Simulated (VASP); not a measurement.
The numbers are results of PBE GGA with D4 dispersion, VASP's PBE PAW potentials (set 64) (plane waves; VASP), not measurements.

Input for VASP

POSCAR:
```
Mg2Ge
1.0
  0.0000000000   3.1689886660   3.1689886660
  3.1689886660   0.0000000000   3.1689886660
  3.1689886660   3.1689886660   0.0000000000
Mg Ge
2 1
Cart
  1.5844943330   1.5844943330   1.5844943330
  4.7534829990   4.7534829990   4.7534829990
  3.1689886660   6.3379773320   3.1689886660
```

INCAR:
```
SYSTEM = Mg2Ge
PREC = Accurate
ENCUT = 520
EDIFF = 1E-6
NELM = 100
ALGO = Normal
LREAL = .FALSE.
LASPH = .TRUE.
ISMEAR = 0
SIGMA = 0.05
GGA = PE
IVDW = 13
LMAXMIX = 4
LWAVE = .FALSE.
LCHARG = .FALSE.
IBRION = 2
ISIF = 3
NSW = 60
EDIFFG = -0.02
```

KPOINTS:
```
Regular mesh
0
gamma
6 6 6
```

POTCAR, in this order: Mg Ge_d (PBE.64 set). Program: vasp_std.

Predict the energy per atom (σ→0), dispersion energy, volume per atom, band gap (on the k-mesh).

The energy per atom (σ→0) is -2.989 eV/atom, the dispersion energy is -0.641 eV and the band gap (on the k-mesh) comes out as 0.12 eV. The volume per atom is 21.30 Å^3/atom.

**OSZICAR**
```
...
       N       E                     dE             d eps       ncg     rms          rms(c)
DAV:   1    -0.832839506087E+01   -0.55618E-02   -0.37225E-02   516   0.367E+00    0.291E-01
DAV:   2    -0.832633557485E+01    0.20595E-02   -0.35071E-03   501   0.106E+00    0.147E-01
DAV:   3    -0.832578160911E+01    0.55397E-03   -0.72302E-04   506   0.422E-01    0.448E-02
DAV:   4    -0.832571672447E+01    0.64885E-04   -0.53692E-05   491   0.121E-01    0.160E-02
DAV:   5    -0.832571427994E+01    0.24445E-05   -0.15338E-06   396   0.131E-02    0.566E-03
DAV:   6    -0.832571406535E+01    0.21459E-06   -0.22920E-07   243   0.934E-03
   2 F= -.89667474E+01 E0= -.89666614E+01  d E =-.186209E-03
```

The compound is Mg2Ge in the antifluorite structure. This run relaxes it. Symmetry was kept, so distortions that lower it aren't found. The start is the result of an earlier pass.
